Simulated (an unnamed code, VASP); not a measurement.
## Cross-check of P (blue phosphorene bilayer, AB) between VASP and the unnamed code

Wanted: the spread between two codes on one cell, functional and k mesh. The cell is taken from a series of runs on this material, whose earlier steps may have relaxed, scaled, displaced or heated it; both programs get it as it stands.

Program: the unnamed code. Level of theory: plane waves, with VASP 6.6.1 beside it; PBE with D3(BJ). Results are calculated unless marked as measured.

### Step 1. The starting structure

The cell holds 4 atoms: 4 P. Its edges and angles: a = 3.257 Å, b = 3.257 Å, c = 23.823 Å, α = 90.0°, β = 90.0°, γ = 120.0°. Vacuum lies along c.

Coordinates:

```xyz
4
Lattice="3.2573 0.0000 0.0000 -1.6286 2.8209 0.0000 0.0000 0.0000 23.8235" Properties=species:S:1:pos:R:3
P     1.6286    0.9403    9.0000
P     0.0000    1.8806   10.2429
P    -1.6286    2.8209   13.5806
P     1.6286    0.9403   14.8235
```

### Step 2. VASP: single point, PBE with D3(BJ)

A single point takes one fixed geometry, so differences don't come from the geometry; what else differs is listed under the comparison.

Lines of VASP's logs that name or quote its potential files are left out.

INCAR reads:

```
SYSTEM = P
PREC = Accurate
ENCUT = 400
EDIFF = 1E-06
NELM = 120
ISMEAR = -1
SIGMA = 0.02585
LREAL = .FALSE.
ALGO = Normal
GGA = PE
IVDW = 12
NBANDS = 16
LORBIT = 11
LWAVE = .FALSE.
LCHARG = .FALSE.
ISIF = 2
LDIPOL = .TRUE.
IDIPOL = 3
DIPOL = 0.5 0.5 0.5
LVHAR = .TRUE.
LASPH = .TRUE.
GGA_COMPAT = .FALSE.
EFERMI = MIDGAP
NELMDL = -8
```

POSCAR reads:

```
P
1.0
    3.2572614148      0.0000000000      0.0000000000
   -1.6286307074      2.8208711320      0.0000000000
    0.0000000000      0.0000000000     23.8234973553
P
4
Direct
    0.6666666667      0.3333333333      0.3777782861
    0.3333333334      0.6666666666      0.4299479883
    0.0000000000      1.0000000000      0.5700520117
    0.6666666667      0.3333333333      0.6222217139
```

KPOINTS reads:

```
Automatic mesh
0
Gamma
18 18 1
0 0 0
```

The projector-augmented-wave data sets are P (PBE family, release 64).

Command:

```
> mpirun -np 1 vasp_std
```

Numbers of over 12 decimals in the logs are rounded to 6 here.

The log of the run:

```text
[banner, memory and clock lines left out]
running    1 mpi-ranks, on    1 nodes
 distrk:  each k-point on    1 cores,    1 groups
 distr:  one band on    1 cores,    1 groups

 POSCAR found type information on POSCAR P
 POSCAR found :  1 types and       4 ions
 LDA part: xc-table for (Slater+PW92), standard interpolation
 POSCAR, INCAR and KPOINTS ok, starting setup
 FFT: planning ... GRIDC
 FFT: planning ... GRID_SOFT
 FFT: planning ... GRID
 WAVECAR not read
 entering main loop
       N       E                     dE             d eps       ncg     rms          rms(c)
DAV:   1     0.110335477229E+03    0.11034E+03   -0.61143E+03  1184   0.751E+02
DAV:   2    -0.110698076380E+02   -0.12141E+03   -0.11512E+03  1656   0.157E+02
DAV:   3    -0.213856328731E+02   -0.10316E+02   -0.10264E+02  1664   0.541E+01
DAV:   4    -0.215904167663E+02   -0.20478E+00   -0.20444E+00  1808   0.909E+00
DAV:   5    -0.215952593421E+02   -0.48426E-02   -0.48419E-02  1712   0.127E+00
DAV:   6    -0.215954106191E+02   -0.15128E-03   -0.15128E-03  1904   0.201E-01
DAV:   7    -0.215954149391E+02   -0.43200E-05   -0.43200E-05  1728   0.280E-02
DAV:   8    -0.215954151780E+02   -0.23888E-06   -0.23888E-06  1520   0.532E-03    0.100E+01
DAV:   9    -0.214574407948E+02    0.13797E+00   -0.85140E-02  1496   0.155E+00    0.593E+00
DAV:  10    -0.214019329075E+02    0.55508E-01   -0.16183E-01  1584   0.217E+00    0.317E-01
DAV:  11    -0.214026309687E+02   -0.69806E-03   -0.15471E-02  1416   0.746E-01    0.159E-01
DAV:  12    -0.214027078710E+02   -0.76902E-04   -0.57266E-04  2016   0.141E-01    0.114E-01
DAV:  13    -0.214027508587E+02   -0.42988E-04   -0.28911E-04  1448   0.933E-02    0.757E-02
DAV:  14    -0.214027663509E+02   -0.15492E-04   -0.47780E-05  1592   0.439E-02    0.183E-02
DAV:  15    -0.214027883438E+02   -0.21993E-04   -0.30470E-06  1352   0.970E-03    0.124E-02
DAV:  16    -0.214028361152E+02   -0.47771E-04   -0.21408E-05  1352   0.195E-02    0.133E-02
DAV:  17    -0.214028466667E+02   -0.10552E-04   -0.95511E-07  1368   0.487E-03    0.379E-03
DAV:  18    -0.214028766102E+02   -0.29943E-04   -0.39959E-06  1144   0.686E-03    0.926E-03
DAV:  19    -0.214028800915E+02   -0.34814E-05   -0.32391E-07  1224   0.261E-03    0.263E-03
DAV:  20    -0.214028823978E+02   -0.23063E-05   -0.47373E-08   968   0.107E-03    0.117E-03
DAV:  21    -0.214028860376E+02   -0.36398E-05   -0.14881E-07  1048   0.126E-03    0.497E-04
DAV:  22    -0.214028876863E+02   -0.16486E-05   -0.50016E-08  1024   0.746E-04    0.436E-04
DAV:  23    -0.214028879356E+02   -0.24929E-06   -0.56705E-08  1072   0.494E-04
   1 F= -.22464202E+02 E0= -.22464202E+02  d E =-.843013E-11
```

From OUTCAR (step 2):

```text
ion  position               nearest neighbor table
   1  0.667  0.333  0.378-   2 2.25   2 2.25   2 2.25
   2  0.333  0.667  0.430-   1 2.25   1 2.25   1 2.25
   3  0.000  0.000  0.570-   4 2.25   4 2.25   4 2.25
   4  0.667  0.333  0.622-   3 2.25   3 2.25   3 2.25

  LATTYP: Found a hexagonal cell.
 ALAT       =     3.2572614148
 C/A-ratio  =     7.3139654211

 Subroutine GETGRP returns: Found 12 space group operations
 (whereof  6 operations were pure point group operations)

The static configuration has the point symmetry C_3v.
 The point group associated with its full space group is D_3d.

 Found     37 irreducible k-points:

   k-points           NKPTS =     37   k-points in BZ     NKDIM =     37   number of bands    NBANDS=     16

   dimension x,y,z NGX =    24 NGY =   24 NGZ =  160
   dimension x,y,z NGXF=    48 NGYF=   48 NGZF=  320

   ENCUT  =  400.0 eV  29.40 Ry    5.42 a.u.   5.31  5.31 38.85*2*pi/ulx,y,z

   NELECT =      20.0000    total number of electrons

 k-points in reciprocal lattice and weights: Automatic mesh
   0.00000000  0.00000000  0.00000000       0.003
   0.05555556  0.00000000  0.00000000       0.019
   0.11111111  0.00000000  0.00000000       0.019
   0.16666667  0.00000000  0.00000000       0.019
   0.22222222  0.00000000  0.00000000       0.019
   0.27777778  0.00000000  0.00000000       0.019
   0.33333333  0.00000000  0.00000000       0.019
   0.38888889  0.00000000  0.00000000       0.019
   0.44444444  0.00000000  0.00000000       0.019
[...]
0.33333333  0.27777778  0.00000000       0.037
   0.33333333  0.33333333  0.00000000       0.006

 dipolmoment           0.000000      0.000000     -0.000000 electrons x Angstroem

 average (electrostatic) potential at core
       1 -90.2635       2 -90.2600       3 -90.2600       4 -90.2635

 E-fermi :  -1.0585

 k-point     1 :       0.0000    0.0000    0.0000
  band No.  band energies     occupation
    ...
      6      -2.2557      2.00000
      7      -2.2557      2.00000
      8      -2.2519      2.00000
      9      -2.2519      2.00000
     10      -1.8182      2.00000
     11       1.7285      0.00000
     12       1.7285      0.00000
     13       1.7770      0.00000
     14       1.8246      0.00000
     15       1.8246      0.00000
    ...

 k-point     2 :       0.0556    0.0000    0.0000
  band No.  band energies     occupation
    ...
      6      -2.7043      2.00000
      7      -2.6881      2.00000
      8      -2.3826      2.00000
      9      -2.3659      2.00000
     10      -1.7915      2.00000
     11       1.5905      0.00000
     12       1.6862      0.00000
     13       1.8801      0.00000
     14       1.9788      0.00000
     15       2.2026      0.00000
    ...

 k-point     3 :       0.1111    0.0000    0.0000
  band No.  band energies     occupation
    ...
      6      -3.6580      2.00000
      7      -3.1845      2.00000
      8      -2.6918      2.00000
      9      -2.6635      2.00000
     10      -1.7384      2.00000
     11       1.2266      0.00000
     12       1.3147      0.00000
     13       2.2537      0.00000
     14       2.3635      0.00000
     15       3.0650      0.00000
    ...

 Edisp (eV)   -1.06131

  Total      -0.17221    -0.17221    -0.22236     0.00000     0.00000     0.00000
  in kB      -1.26048    -1.26048    -1.62749     0.00000     0.00000     0.00000
  external pressure =       -1.38 kB  Pullay stress =        0.00 kB

  energy-cutoff  :      400.00
  volume of cell :      218.90
      direct lattice vectors                 reciprocal lattice vectors
     3.257261415  0.000000000  0.000000000     0.307006369  0.177250210  0.000000000
    -1.628630707  2.820871132  0.000000000     0.000000000  0.354500420  0.000000000
     0.000000000  0.000000000 23.823497355     0.000000000  0.000000000  0.041975365

 POSITION                                       TOTAL-FORCE (eV/Angst)
 -----------------------------------------------------------------------------------
      1.62863      0.94029      9.00000        -0.000000      0.000000      0.085194
      0.00000      1.88058     10.24286         0.000000      0.000000     -0.084995
      0.00000      0.00000     13.58063        -0.000000      0.000000      0.084995
      1.62863      0.94029     14.82350         0.000000      0.000000     -0.085194
 -----------------------------------------------------------------------------------
    total drift:                               -0.000000      0.000000      0.000000

  FREE ENERGIE OF THE ION-ELECTRON SYSTEM (eV)
  ---------------------------------------------------
  free  energy   TOTEN  =       -22.4642018039 eV

  energy  without entropy=      -22.4642018039  energy(sigma->0) =      -22.46420180

 vacuum level on the upper side and lower side of the slab         3.958         3.958

 total charge
# of ion       s       p       d       tot
------------------------------------------
    1        1.096   1.361   0.000   2.456
    2        1.098   1.360   0.000   2.458
    3        1.098   1.360   0.000   2.458
    4        1.096   1.361   0.000   2.456
--------------------------------------------------
tot          4.387   5.442   0.000   9.830

[... 3 further parts left out ...]
```

### Step 3. The unnamed code: single point, PBE with D3(BJ)

The unnamed code runs on its default PAW (the set named soft_2) files.

The same cell, functional, mesh and smearing now go to the unnamed code, which takes its cutoff from its data sets.

input.yaml reads:

```yaml
crystal:
  lattice:
    - [3.2572614148, 0.0, 0.0]
    - [-1.6286307074, 2.820871132, 0.0]
    - [0.0, 0.0, 23.8234973553]
  atoms:
    - { symbol: P, position: [0.6666666667, 0.3333333333, 0.3777782861] }
    - { symbol: P, position: [0.3333333333, 0.6666666667, 0.4299479883] }
    - { symbol: P, position: [0.0, 0.0, 0.5700520117] }
    - { symbol: P, position: [0.6666666667, 0.3333333333, 0.6222217139] }
kpoints:
  mp_grid: { grid: [18, 18, 1] }
  band_path:
    path: [[0, 0, 0], [0.5, 0, 0], [0.33333333, 0.33333333, 0], [0, 0, 0]]
    npoints: 16
hamiltonian:
  xc: pbe
  dispersion: d3bj
scf:
  occupations: { method: fermi_dirac, width: 0.02585 }
  convergence: { dr2_threshold: 1.0e-10 }
efield:
  axis: 3
  dipole_correction: true
  ramp_position: 0.97
  ramp_width: 0.06
  amplitude: 0
output:
  dos: { projected: true, e_range: [-6, 5] }
  bader: true
  write_potential: true
  write_density: true
  volumetric_format: npy
  elf: true
```

Command:

```
> dft run input.yaml --threads 2 --pin off --max-ram 3072MiB --backend cpu --events-out ev --progress --plain --runs-dir out
```

The log of the run:

```text
Engine: dft, x86_64-unknown-linux-gnu
Pseudopotentials: kind: paw
Pseudopotential: P, paw, valence charge 5, recommended cutoff 420 eV (normal), P.paw
Functional definition: PBE
  parameter kappa = 0.804
  parameter beta = 0.066725
  exchange = pbe_x(kappa = kappa, mu = beta*pi^2/3)
  correlation = pbe_c(beta = beta)
Crystal: 4 atoms, lattice volume = 218.898 Å³
Basis set: ecut = 420 eV, 4363 PW (Γ)
Bands: 14, of which v1, the nominal top of the filled ones, is band 10 counted from 1 (9 counted from 0)
Symmetry: 6 space group operations
k-points: 37 of 324 (time reversal used)
Non-local potential: P, projectors of the file, l = 0: 2, l = 1: 2, l = 2: 2
PAW form: soft (Blöchl's): semilocal exchange-correlation on the pseudo side does not see the compensation charge
PAW one-centre angular grid: P, 110 points (default); XC on 64 Gauss nodes
Initial density: superposition of atomic densities (neutral atoms: chi_scale 0, normalization atom), corrected by the library's trained network
Initial wavefunctions: pseudopotential atomic-orbital guess
Functional: x = pbe(κ = 0.804, μ = 0.219515), c = pbe(β = 0.066725)
SCF iter   1: F=—  HF=-3023.647531 eV  |F-HF|=—  |Δ(HF+E_count)|=         —  Δρ=1.44e-3  dr2=2.44e-2  ethr=1.77e-3  p=0.000 e·Å  D=1.50e-14 V/Å  ΔV_dip=-0.00 eV  dr2_dipole=2.17e-7  V_vac-E_F(+/−)=4.84/4.84 eV  ⟨swp⟩=10.4  Hψ=4821  notcnv=0
efield: sawtooth ramp at fractional position 0.9700 (set: `efield.ramp_position`, or a place that a band, a saddle search or an elastic batch's reference lends), width 0.0600; the density the first Hamiltonian is built on has a dipole p = 0.000 e·Å; the dipole correction subtracts the counter field D = 1.50e-14 V/Å, which shifts the + side's vacuum level by -0.00 eV against the − side's; the planar-averaged density in the ramp window peaks in size at 2.3e-6 e/Å³
preconditioner: auto → none  [insulator: Δε(μ)=1.162 eV  Ē_g=8.813 eV  σ=0.026 eV  W_gap=1.00  n_scr=12 (ndim 8)  ℏωp=11.2 eV  f_vac=0.582  D(μ)=0.00/eV (n_scr^D=0)  ε∞_Penn≈2.6]
SCF iter   2: F=—  HF=-3023.661826 eV  |F-HF|=—  |Δ(HF+E_count)|=   1.43e-2  Δρ=2.66e-3  dr2=1.29e-1  ethr=1.22e-4  p=-0.000 e·Å  D=-3.00e-4 V/Å  ΔV_dip=0.01 eV  dr2_dipole=3.02e-6  V_vac-E_F(+/−)=5.20/5.19 eV  ⟨swp⟩=4.6  Hψ=1539  notcnv=0
SCF iter   3: F=—  HF=-3023.645182 eV  |F-HF|=—  |Δ(HF+E_count)|=   1.66e-2  Δρ=6.07e-4  dr2=2.64e-3  ethr=1.22e-4  p=0.000 e·Å  D=5.25e-5 V/Å  ΔV_dip=-0.00 eV  dr2_dipole=2.10e-7  V_vac-E_F(+/−)=4.98/4.98 eV  ⟨swp⟩=3.5  Hψ=1026  notcnv=0
SCF iter   4: F=—  HF=-3023.645101 eV  |F-HF|=—  |Δ(HF+E_count)|=   8.10e-5  Δρ=1.59e-4  dr2=4.83e-5  ethr=1.32e-5  p=-0.000 e·Å  D=-2.10e-4 V/Å  ΔV_dip=0.01 eV  dr2_dipole=2.00e-6  V_vac-E_F(+/−)=5.02/5.01 eV  ⟨swp⟩=2.5  Hψ=800  notcnv=0
SCF iter   5: F=—  HF=-3023.645145 eV  |F-HF|=—  |Δ(HF+E_count)|=   4.37e-5  Δρ=8.55e-5  dr2=7.63e-5  ethr=2.41e-7  p=0.001 e·Å  D=8.37e-4 V/Å  ΔV_dip=-0.02 eV  dr2_dipole=2.88e-5  V_vac-E_F(+/−)=5.01/5.03 eV  ⟨swp⟩=2.8  Hψ=983  notcnv=0
SCF iter   6: F=—  HF=-3023.645156 eV  |F-HF|=—  |Δ(HF+E_count)|=   1.05e-5  Δρ=8.03e-5  dr2=1.09e-4  ethr=2.41e-7  p=-0.001 e·Å  D=-1.03e-3 V/Å  ΔV_dip=0.02 eV  dr2_dipole=4.33e-5  V_vac-E_F(+/−)=5.04/5.01 eV  ⟨swp⟩=2.3  Hψ=739  notcnv=0
SCF iter   7: F=—  HF=-3023.645141 eV  |F-HF|=—  |Δ(HF+E_count)|=   1.50e-5  Δρ=1.80e-5  dr2=3.42e-6  ethr=2.41e-7  p=-0.000 e·Å  D=-1.83e-4 V/Å  ΔV_dip=0.00 eV  dr2_dipole=1.26e-6  V_vac-E_F(+/−)=5.02/5.02 eV  ⟨swp⟩=2.1  Hψ=681  notcnv=0
SCF iter   8: F=—  HF=-3023.645140 eV  |F-HF|=—  |Δ(HF+E_count)|=   8.00e-7  Δρ=4.34e-6  dr2=1.06e-7  ethr=1.71e-8  p=-0.000 e·Å  D=-3.29e-5 V/Å  ΔV_dip=0.00 eV  dr2_dipole=3.61e-8  V_vac-E_F(+/−)=5.02/5.02 eV  ⟨swp⟩=2.5  Hψ=779  notcnv=0
SCF iter   9: F=—  HF=-3023.645119 eV  |F-HF|=—  |Δ(HF+E_count)|=   2.03e-5  Δρ=5.90e-7  dr2=1.14e-9  ethr=5.32e-10  p=0.000 e·Å  D=1.75e-6 V/Å  ΔV_dip=-0.00 eV  dr2_dipole=1.99e-10  V_vac-E_F(+/−)=5.02/5.02 eV  ⟨swp⟩=2.4  Hψ=922  notcnv=0
SCF iter  10: F=—  HF=-3023.645119 eV  |F-HF|=—  |Δ(HF+E_count)|=  5.13e-10  Δρ=1.48e-7  dr2=1.13e-10  ethr=5.68e-12  p=-0.000 e·Å  D=-2.23e-7 V/Å  ΔV_dip=0.00 eV  dr2_dipole=2.50e-13  V_vac-E_F(+/−)=5.02/5.02 eV  ⟨swp⟩=2.9  Hψ=1006  notcnv=0
SCF iter  11: F=-3023.645119 eV  HF=-3023.645119 eV  |F-HF|=4.59e-11  |Δ(HF+E_count)|=  9.09e-13  Δρ=7.06e-8  dr2=5.70e-11  ethr=1.00e-12  p=0.000 e·Å  D=2.96e-7 V/Å  ΔV_dip=-0.00 eV  dr2_dipole=1.06e-12  V_vac-E_F(+/−)=5.02/5.02 eV  ⟨swp⟩=3.7  Hψ=1713  notcnv=0
SCF 1 converged in 11 iterations: F = -3023.645119 eV  dr2 = 5.70e-11
  greatest PAW one-centre occupation: 0.819 electrons in one spin orbital (limit 2), on the P atom at site 2 (counted from 0), in its partial waves of l = 0
NSCF: frozen V_eff on 49 k-points
efield: sawtooth ramp at fractional position 0.9700 (kept from the solve that this one continues, or follows in the run), width 0.0600; the density the first Hamiltonian is built on has a dipole p = 0.000 e·Å; the dipole correction subtracts the counter field D = 2.96e-7 V/Å, which shifts the + side's vacuum level by -0.00 eV against the − side's; the planar-averaged density in the ramp window peaks in size at 6.9e-8 e/Å³
WARN: The output density's exchange-correlation potential varies sharply where the density is thin. Do not read a vacuum level from v_tot or v_xc, or from such a field of the output density. On a cell that repeats whose density bears no net charge and no dipole along the vacuum's axis use v_es (v_loc + v_h of the components); under efield.dipole_correction with no amplitude use v_es + v_field, which holds any externa [...]
SCF converged after 11 iterations
Free energy (F): -3023.645119 eV
Harris-Foulkes:  -3023.645119 eV  (|F-HF|=4.59e-11)
Internal energy: -3023.645119 eV  (E = F + TS)
E sigma→0 (E₀):  -3023.645119 eV
Fermi energy:    -0.691377 eV
Dipole field:    D = -0.000001 V/Å  (p = -0.000001 e·Å, saw-weighted, corrected)
Work function:   Φ+ = 5.0222 eV   Φ− = 5.0221 eV
Levels:          The Fermi level and band energies are counted from a zero that moves with the ramp; work functions are not
--- Per-component energies (eV) ---
  E_band       = -141.863387
  E_kinetic    = 278.823453
  E_local      = -6865.565253  (includes V_loc(G=0)·N_el)
  E_nonlocal   = 136.134558
  E_hartree    = 3289.878833
  E_xc         = -244.342267
  E_vxc        = -240.834076  (∫ρ·V_xc dr)
  E_paw        = -2277.388135  (= ΣΔE_a)
  E_vpaw       = -30.180106  (= ΣTr[D̂ρ^β])
  E_aug_tail   = 0.000013  (compensation charges beyond the density's cutoff)
  E_efield     = 0.000000  (sawtooth field / dipole correction)
  E_vefield    = 0.000000  (∫n·V_field dr)
  E_ewald      = 2659.875094
  E_disp       = -1.061415  (pairwise vdW)
  E_smearing   = -0.000000  (= −TS)
  E_closure    = 0.000000  (closes the sum)
  Σ components = -3023.645119   (vs F -3023.645119, Δ=0.00e0)
--- Band table (eV; the first three rows and the last of 37) ---
  k-point 0: bands = [... 6 lower, -1.9218, -1.9180, -1.9180, -1.4490, 2.0657, 2.0657, 2.0737, 2.1568]
  k-point 1: bands = [... 6 lower, -2.3560, -2.0484, -2.0318, -1.4222, 1.9230, 2.0179, 2.2176, 2.3153]
  k-point 2: bands = [... 6 lower, -2.8194, -2.3571, -2.3291, -1.3678, 1.5590, 1.6472, 2.5921, 2.7009]
  k-point 36: bands = [... 6 lower, -3.7032, -3.6738, -3.6738, -3.5111, 0.2736, 0.2737, 2.9848, 3.6704]
--- Bader charges: 4 sites ---
  site symbol  charge [e]  shift [e]
     0      P     -0.0034     0.0001
     1      P      0.0034     0.0001
     2      P      0.0034     0.0001
     3      P     -0.0034     0.0001
  estimated error of the sums over rays = 2.0e-4 e
```

Run time: 42 s. Hardware: 2 threads of Intel Xeon 6975P-C (Granite Rapids), shared host.

The column dr2 measures how far the density is from self-consistency, as an energy; F and HF (Harris–Foulkes) agree once it is small.

### Step 4. Comparison

Known differences besides the potentials themselves: the cutoff is 420 eV in the unnamed code and 400 eV in VASP. Total energies have different zeros and are not compared.

Compared:

| quantity | unnamed code | VASP | difference |
| --- | --- | --- | --- |
| gap on the k mesh (eV) | 1.173 | 1.215 | -0.042 |

A gap on the mesh is an upper bound, since the band edges may lie between its points. Where the cell holds vacuum, a pressure given here is an average over it and none of the material.

### Step 5. What came out

```json
{
  "difference in gap on the k mesh (single point, PBE with D3(BJ))": "-0.042 eV"
}
```

What this shows: The difference in gap on the k mesh is -0.042 eV (single point, PBE with D3(BJ)), within the 0.08 eV picked in this series as the mark of a large difference. Such differences can come from data sets, numerical settings and the points named under the comparisons, not from the functional's error against experiment.

[Lines on the potential files, build, host, timing and source positions are cut from VASP's logs without a mark.]

[Logs are printed without paths, hosts, clocks, repeated set-up lines and the standing remarks that a program may print on its own settings, such as how far it seeks lower states.]

[Hosts, paths, dates, database ids (printed as entryN), source tags and the programs' standing remarks are cut or masked in the printed files.]

[VASP runs that did not converge can be left out without a line of their own.]
